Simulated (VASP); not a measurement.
Computed with PBE GGA, VASP's PBE PAW potentials (set 64) (plane waves; VASP 6.6.1).

VASP ran on this input.

**KPOINTS**
```
Automatic
0
gamma
  5 5 1
```

### POSCAR
```
Pd16C
1
    5.5764177466     0.0000000000     0.0000000000
    0.0000000000     5.5764177466     0.0000000000
    0.0000000000     0.0000000000    20.1058707861
Pd C
16 1
Direct
  0.2500000000   0.2491163465   0.3547493394
  0.7500000000   0.2492461329   0.3549689044
  0.2500000000   0.7508836535   0.3547493394
  0.7500000000   0.7507538671   0.3549689044
  0.0001940649   0.0000000000   0.4520466138
  0.4998059351   0.0000000000   0.4520466138
  0.0007319084   0.5000000000   0.4514142717
  0.4992680916   0.5000000000   0.4514142717
  0.2500000000   0.2494721469   0.5493362384
  0.7500000000   0.2475678188   0.5503949225
  0.2500000000   0.7505278531   0.5493362384
  0.7500000000   0.7524321812   0.5503949225
  0.9921685751   0.0000000000   0.6516681469
  0.5078314249   0.0000000000   0.6516681469
  0.0031810341   0.5000000000   0.6462904436
  0.4968189659   0.5000000000   0.6462904436
  0.2500000000   0.0000000000   0.7066462384
```

INCAR:
```
# general
SYSTEM  = Pd16C
PREC    = Normal
ENCUT   = 400   # plane-wave cut-off (eV)
LREAL   = .FALSE.   # projection in real space or not
LASPH   = .TRUE.   # aspherical one-centre terms

# electronic loop
EDIFF   = 1E-6   # SCF stop (eV)
NELM    = 100   # most electronic steps
NELMIN  = 4
ALGO    = Normal   # blocked Davidson
LMAXMIX = 4

# smearing
ISMEAR  = 1   # Methfessel-Paxton
SIGMA   = 0.1   # width (eV)

# functional
GGA     = PE   # PBE

# output
LWAVE   = .FALSE.
LCHARG  = .FALSE.
LORBIT  = 11   # lm-projected
LVHAR   = .TRUE.

# other
LDIPOL  = .TRUE.
IDIPOL  = 3
DIPOL   = 0.5 0.5 0.5
```

POTCAR, in this order: Pd C (PBE.64 set). Program: vasp_std. Read from the step before: WAVECAR.

The resulting files:

File OSZICAR:
```
       N       E                     dE             d eps       ncg     rms          rms(c)
DAV:   1    -0.850175259788E+02   -0.85018E+02   -0.73053E-03  2402   0.554E-01    0.637E-01
DAV:   2    -0.857214133557E+02   -0.70389E+00   -0.15192E+00  2484   0.703E+00    0.865E+00
DAV:   3    -0.850098948387E+02    0.71152E+00   -0.12026E+00  2594   0.630E+00    0.383E-01
DAV:   4    -0.850128597366E+02   -0.29649E-02   -0.17671E-02  1960   0.623E-01    0.199E-01
DAV:   5    -0.850129390133E+02   -0.79277E-04   -0.21135E-03  1984   0.300E-01    0.896E-02
DAV:   6    -0.850128893212E+02    0.49692E-04   -0.40384E-04  1884   0.144E-01    0.493E-02
DAV:   7    -0.850128789194E+02    0.10402E-04   -0.79352E-05  1974   0.577E-02    0.246E-02
DAV:   8    -0.850128770846E+02    0.18348E-05   -0.14599E-05  1838   0.246E-02    0.166E-02
DAV:   9    -0.850128815570E+02   -0.44724E-05   -0.20278E-05  1966   0.278E-02    0.230E-02
DAV:  10    -0.850128775292E+02    0.40278E-05   -0.12145E-05  1820   0.246E-02    0.769E-03
DAV:  11    -0.850128781327E+02   -0.60351E-06   -0.21046E-06  1106   0.969E-03
   1 F= -.85012878E+02 E0= -.85006543E+02  d E =-.190054E-01
```

### OUTCAR
```
------------------------ aborting loop because EDIFF is reached ----------------------------------------
  FORCE on cell =-STRESS in cart. coord.  units (eV):
  Direction    XX          YY          ZZ          XY          YZ          ZX
  --------------------------------------------------------------------------------------
  Total       -6.6383862     -7.9920516     -1.2230264      0.0000000      0.0000000      0.0000000
  in kB      -17.0113825    -20.4802556     -3.1341006      0.0000000      0.0000000      0.0000000
  external PRESSURE =     -13.5419129 kB  Pullay stress =       0.0000000 kB
  volume of cell :      625.22
      direct lattice vectors                 reciprocal lattice vectors
     5.576417747  0.000000000  0.000000000     0.179326594  0.000000000  0.000000000
     0.000000000  5.576417747  0.000000000     0.000000000  0.179326594  0.000000000
     0.000000000  0.000000000 20.105870786     0.000000000  0.000000000  0.049736717
 POSITION                                       TOTAL-FORCE (eV/Angst)
 -----------------------------------------------------------------------------------
      1.39410      1.38918      7.13254        -0.000000     -0.005015      0.013500
      4.18231      1.38990      7.13696        -0.000000      0.013884      0.051974
      1.39410      4.18724      7.13254        -0.000000      0.005015      0.013500
      4.18231      4.18652      7.13696        -0.000000     -0.013884      0.051974
      0.00108      0.00000      9.08879        -0.012752      0.000000     -0.008952
      2.78713      0.00000      9.08879         0.012752      0.000000     -0.008952
      0.00408      2.78821      9.07608        -0.063332      0.000000     -0.034838
      2.78413      2.78821      9.07608         0.063332      0.000000     -0.034838
      1.39410      1.39116     11.04488        -0.000000      0.029870     -0.039197
      4.18231      1.38054     11.06617        -0.000000      0.013376     -0.022598
      1.39410      4.18526     11.04488        -0.000000     -0.029870     -0.039197
      4.18231      4.19588     11.06617        -0.000000     -0.013376     -0.022598
      5.53275      0.00000     13.10236         0.056273      0.000000      0.045430
      2.83188      0.00000     13.10236        -0.056273      0.000000      0.045430
      0.01774      2.78821     12.99423        -0.043488      0.000000      0.030696
      2.77047      2.78821     12.99423         0.043488      0.000000      0.030696
      1.39410      0.00000     14.20774        -0.000000      0.000000     -0.072028
 -----------------------------------------------------------------------------------
    total drift:                                0.000000      0.000000     -0.018938
  FREE ENERGIE OF THE ION-ELECTRON SYSTEM (eV)
  ---------------------------------------------------
  free  energy   TOTEN  =       -85.0128781327 eV

  energy  without entropy=      -84.9938727626  energy(sigma->0) =      -85.00654301

 total charge

# of ion       s       p       d       tot
------------------------------------------
    1        0.429   0.285   8.519   9.233
    2        0.431   0.286   8.513   9.230
    3        0.429   0.285   8.519   9.233
    4        0.431   0.286   8.513   9.230
    5        0.469   0.446   8.442   9.357
    6        0.469   0.446   8.442   9.357
    7        0.463   0.436   8.460   9.359
    8        0.463   0.436   8.460   9.359
    9        0.461   0.429   8.464   9.354
   10        0.470   0.437   8.463   9.370
   11        0.461   0.429   8.464   9.354
   12        0.470   0.437   8.463   9.370
   13        0.537   0.533   8.542   9.613
   14        0.537   0.533   8.542   9.613
   15        0.421   0.286   8.544   9.250
   16        0.421   0.286   8.544   9.250
   17        0.997   1.240   0.000   2.237
--------------------------------------------------
tot          8.358   7.516 135.894 151.768
```
(Selected blocks of OUTCAR.)

This is a static run at fixed atoms: its electronic loop converged, and forces of up to 0.07 eV/Å remain.  At this cut-off the stress carries a Pulay error, which pulls relaxed volumes low.

The cell is a thin slab with vacuum, built from Pd (fcc): (100) face, C adsorbed on a bridge site. Symmetry holds the C there; the fourfold hollow is its usual site on this face.
